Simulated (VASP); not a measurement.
A (110) film of ZnSe (zinc blende), modelled as a bulk cell without vacuum, under uniaxial in-plane strain along [001]. The other in-plane axis is held at its unstrained length, normal axis and ions are relaxed with PBEsol. Gaps from PBEsol in VASP (PAW), over mesh and path in the film cell's folded zone.

| strain (%) | gap (eV) |
|---|---|
| -1 | 1.213 |
| +1 | 1.194 |

Take the line through the two rows and predict the gap at -2 %.

The slope is -0.010 eV per cent, which gives 1.204 + (-0.010)(-2) = 1.22 eV. The run gave 1.20 eV, -0.02 eV from the line.

Runs of the series that failed, ran out of time, didn't relax or are held back are left out.

The compound is ZnSe in the zinc blende structure.
